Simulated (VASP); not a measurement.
These are PBE GGA, VASP's PBE PAW potentials (set 64) (plane waves; VASP 6.6.1) values and carry that method's errors.

VASP ran on this input.

### POSCAR
```
SnSe
1
    0.0000000000     3.0251957006     3.0251957006
    3.0251957006     0.0000000000     3.0251957006
    3.0251957006     3.0251957006     0.0000000000
Sn Se
1 1
Direct
  0.0000000000   0.0000000000   0.0000000000
  0.5000000000   0.5000000000   0.5000000000
```

KPOINTS:
```
Automatic
0
Gamma
 8 8 8
0 0 0
```

**INCAR**
```
GGA = PE   ! PBE
ALGO = Fast   ! Davidson, then RMM-DIIS
SYSTEM = SnSe
ISIF = 2
IBRION = 2   ! conjugate gradients
LREAL = .FALSE.
LWAVE = .FALSE.
ENCUT = 400   ! plane-wave cut-off (eV)
NELMIN = 4
LCHARG = .FALSE.
NSW = 20   ! most ionic steps
PREC = Normal
EDIFF = 1E-5
LASPH = .TRUE.
EDIFFG = -0.03
NELM = 100
ISMEAR = 0   ! Gaussian
LMAXMIX = 4
SIGMA = 0.05   ! width (eV)
```

POTCAR, in this order: Sn Se (PBE.64 set). Program: vasp_std.

### Question
Estimate the energy per atom (σ→0).

### Answer

```yaml
energy per atom (σ→0): -4.114 eV/atom
```

**OSZICAR**
```
...
DAV:   5    -0.842108826665E+01   -0.27616E-04   -0.27615E-04   598   0.125E-01    0.306E+00
RMM:   6    -0.822898549366E+01    0.19210E+00   -0.24334E-01   522   0.248E+00    0.181E+00
RMM:   7    -0.822602784946E+01    0.29576E-02   -0.65353E-02   522   0.137E+00    0.893E-01
RMM:   8    -0.822767630829E+01   -0.16485E-02   -0.74572E-03   522   0.644E-01    0.167E-01
RMM:   9    -0.822699597626E+01    0.68033E-03   -0.16423E-03   522   0.251E-01    0.600E-02
RMM:  10    -0.822705095171E+01   -0.54975E-04   -0.16232E-04   524   0.106E-01    0.322E-02
RMM:  11    -0.822705344302E+01   -0.24913E-05   -0.21277E-05   399   0.402E-02
   1 F= -.82270534E+01 E0= -.82270534E+01  d E =-.822705E+01
```

The structure comes from a computed database's SnSe entry (Fm-3m); how it stands against other phases isn't given here. It was relaxed first.
